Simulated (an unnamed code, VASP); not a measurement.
# SnTe (honeycomb SnTe, 1 layers) in two plane-wave programs, part 2 of 2

One calculation is typed for both programs; each brings its own data sets. How far apart do they land? The cell is taken from a series of runs on this material, whose earlier steps may have relaxed, scaled, displaced or heated it; both programs get it as it stands.

VASP 6.6.1 and the unnamed code.

So far: The starting structure; VASP: single point, PBE; the unnamed code: single point, PBE; Comparison.

## Step 5: unnamed code: single point, PBE, spin-orbit coupling

Level of this step: the unnamed code beside VASP: Kohn-Sham DFT, plane waves, PBE, spin-orbit coupling (unnamed code).

A single point takes one fixed geometry, so differences don't come from the geometry; what else differs is listed under the comparison.

The cell is taken from a series of runs on this material, whose earlier steps may have relaxed, scaled, displaced or heated it; both programs get it as it stands.

Contents of input.yaml:

```yaml
crystal:
  lattice:
    - [4.18, 0.0, 0.0]
    - [-2.09, 3.6199861878, 0.0]
    - [0.0, 0.0, 19.69]
  atoms:
    - { symbol: Te, position: [0.6666666667, 0.3333333333, 0.4572231714] }
    - { symbol: Sn, position: [0.3333333333, 0.6666666667, 0.5427768286] }
hamiltonian:
  xc: pbe
  pseudopotentials: { kind: paw_fr }
magnetization:
  noncollinear: true
  spin_orbit: true
scf:
  occupations: { method: fermi_dirac, width: 0.05 }
  convergence: { dr2_threshold: 1.0e-08 }
efield:
  axis: 3
  dipole_correction: true
  ramp_position: 0.97
  ramp_width: 0.06
output:
  fatbands: true
  write_potential: true
  write_density: true
  volumetric_format: npy
kpoints:
  mp_grid: { grid: [12, 12, 1] }
  band_path:
    path: [[0, 0, 0], [0.5, 0, 0], [0.33333333, 0.33333333, 0], [0, 0, 0]]
    npoints: 14
```

Started as:

```
$ dft run input.yaml --threads 2 --pin off --max-ram 3072MiB --backend cpu --events-out ev --progress --plain --runs-dir out
```

Numbers of over 12 decimals in the logs are rounded to 6 here.

The log of the run:

```text
[...]
non-collinear run that drives no moment, with spin-orbit: no starting moment large enough to seed its density (crystal.atoms[].spin), no starting occupations that ask for one, no magnetisation constraint and no magnetic field, so the semilocal B_xc is pinned to zero
Crystal: 2 atoms, lattice volume = 297.940 Å³
[...]
k-point 1: bands = [... 26 lower, -2.6814, -2.3980, -2.3170, -2.2677, -0.0350, 0.1573, 1.0157, 1.1631, ... 4 higher]
  k-point 2: bands = [... 26 lower, -2.9763, -2.7592, -2.3982, -2.3627, -0.0482, 0.1115, 1.2402, 1.3669, ... 4 higher]
  k-point 18: bands = [... 26 lower, -4.1783, -4.0199, -3.4123, -3.1774, -0.3162, -0.3139, 1.2810, 1.4501, ... 4 higher]
[key lines of the parts left out:]
SCF converged after 9 iterations
Magnetization: |M| = 0.0000 μB,  M = (+0.0000, +0.0000, +0.0000) μB
Free energy (F): -13009.365154 eV
Fermi energy:    -1.330575 eV
Dipole field:    D = 0.026190 V/Å  (p = 0.043122 e·Å, saw-weighted, corrected)
Work function:   Φ+ = 3.9702 eV   Φ− = 4.4859 eV
```

Run time: 3 min. Hardware: 2 threads of Arm Neoverse N1, shared host; peak memory 1.2 GiB.

## Step 6: VASP: single point, PBE, spin-orbit coupling

The same cell, functional, mesh and smearing now go to VASP, with its own data sets.

Contents of INCAR:

```
SYSTEM = SnTe
PREC = Accurate
ENCUT = 400
EDIFF = 1E-06
NELM = 200
ISMEAR = -1
SIGMA = 0.05
LREAL = .FALSE.
ALGO = Normal
GGA = PE
LNONCOLLINEAR = .TRUE.
MAGMOM = 0 0 0 0 0 0
NBANDS = 32
GGA_COMPAT = .FALSE.
LASPH = .TRUE.
LSORBIT = .TRUE.
LORBIT = 11
LWAVE = .FALSE.
LCHARG = .FALSE.
ISIF = 2
LDIPOL = .TRUE.
IDIPOL = 3
DIPOL = 0.5 0.5 0.5
LVHAR = .TRUE.
EFERMI = MIDGAP
NELMDL = -8
KPAR = 2
```

Contents of POSCAR:

```
SnTe
1.0
    4.1800000000      0.0000000000      0.0000000000
   -2.0900000000      3.6199861878      0.0000000000
    0.0000000000      0.0000000000     19.6900000000
Te Sn
1 1
Direct
    0.6666666667      0.3333333333      0.4572231714
    0.3333333333      0.6666666667      0.5427768286
```

Contents of KPOINTS:

```
Automatic mesh
0
Gamma
12 12 1
0 0 0
```

PAW data sets: Te and Sn_d (PBE family, release 64).

Started as:

```
$ mpirun -np 2 vasp_ncl
```

The log of the run:

```text
[... set-up lines as in an earlier step ...]
 entering main loop
       N       E                     dE             d eps       ncg     rms          rms(c)
DAV:   1     0.110870188380E+03    0.11087E+03   -0.73580E+03  2568   0.776E+02
DAV:   2     0.363431417586E+01   -0.10724E+03   -0.10476E+03  2328   0.199E+02
DAV:   3    -0.714765689863E+01   -0.10782E+02   -0.10717E+02  2560   0.773E+01
DAV:   4    -0.755265994561E+01   -0.40500E+00   -0.40467E+00  2560   0.168E+01
[...]
DAV:  25    -0.746915210593E+01   -0.15940E-05   -0.16187E-08  1816   0.502E-04    0.275E-04
DAV:  26    -0.746915492915E+01   -0.28232E-05   -0.10555E-07  1728   0.676E-04    0.157E-04
DAV:  27    -0.746915531202E+01   -0.38286E-06   -0.46407E-09  1728   0.229E-04
   1 F= -.74691553E+01 E0= -.74691553E+01  d E =-.743346E-08  mag=     0.0000     0.0000     0.0000
```

Parts of OUTCAR (step 6):

```text
  Total        0.0654205      0.0654205      0.0816559      0.0000000      0.0000000      0.0000000
  in kB        0.3517998      0.3517998      0.4391056      0.0000000      0.0000000      0.0000000
  external PRESSURE =       0.3809017 kB  Pullay stress =       0.0000000 kB

 POSITION                                       TOTAL-FORCE (eV/Angst)
 -----------------------------------------------------------------------------------
      2.09000      1.20666      9.00272        -0.000000      0.000000     -0.059211
     -0.00000      2.41332     10.68728         0.000000     -0.000000      0.059211
 -----------------------------------------------------------------------------------
    total drift:                               -0.000001      0.000000      0.000633

  FREE ENERGIE OF THE ION-ELECTRON SYSTEM (eV)
  ---------------------------------------------------
  free  energy   TOTEN  =        -7.4691553120 eV

  energy  without entropy=       -7.4691553046  energy(sigma->0) =       -7.46915531

 magnetization (x)
# of ion       s       p       d       tot
------------------------------------------
    1        0.000   0.000   0.000   0.000
    2        0.000   0.000  -0.000   0.000
--------------------------------------------------
tot          0.000   0.000  -0.000   0.000

 magnetization (y)
# of ion       s       p       d       tot
------------------------------------------
    1        0.000   0.000   0.000   0.000
    2       -0.000   0.000   0.000  -0.000
--------------------------------------------------
tot         -0.000   0.000   0.000  -0.000

 magnetization (z)
# of ion       s       p       d       tot
------------------------------------------
    1        0.000   0.000   0.000   0.000
    2        0.000   0.000  -0.000   0.000
--------------------------------------------------
tot          0.000   0.000  -0.000   0.000

[... 1 part as in an earlier step ...]

[... 2 further parts left out ...]
[key lines of the parts left out:]
E-fermi :  -1.9159
```

## Step 7: Side by side

What differs besides the data sets and the points named for the pairs above, as far as they apply: spin-orbit coupling enters by fully relativistic files in the unnamed code and inside the spheres in VASP; the data sets hold 30 valence electrons in the unnamed code (on its fully relativistic PAW (standard-fr) files) and 20 in VASP. Total energies have different zeros and are not compared.

The two programs side by side:

```
              quantity  unnamed  VASP  difference
gap on the k mesh (eV)   1.599  1.604      -0.004
```

A gap on the mesh is an upper bound, since the band edges may lie between its points. Where the cell holds vacuum, a pressure given here is an average over it and none of the material.

## Step 8: What came out

```yaml
difference_in_gap_on_the_k_mesh_single_point_pbe: 0.0014 eV
difference_in_gap_on_the_k_mesh_single_point_pbe_spin_orbit_coupling: -0.0042 eV
```

In words: The difference in gap on the k mesh is -0.0042 eV (single point, PBE, spin-orbit coupling), within the 0.08 eV picked in this series as the mark of a large difference. The data sets hold unlike numbers of valence electrons (30 in the unnamed code and 20 in VASP), so part of the differences may come from the potentials. 1 further pair of this series is not shown here. Such differences can come from data sets, numerical settings and the points named under the comparisons, not from the functional's error against experiment.

[Lines on the potential files, build, host, timing and source positions are cut from VASP's logs without a mark.]

[Logs are printed without paths, hosts, clocks, repeated set-up lines and the standing remarks that a program may print on its own settings, such as how far it seeks lower states.]

[Hosts, paths, dates, database ids (printed as entryN), source tags and the programs' standing remarks are cut or masked in the printed files.]

[VASP runs that did not converge can be left out without a line of their own.]
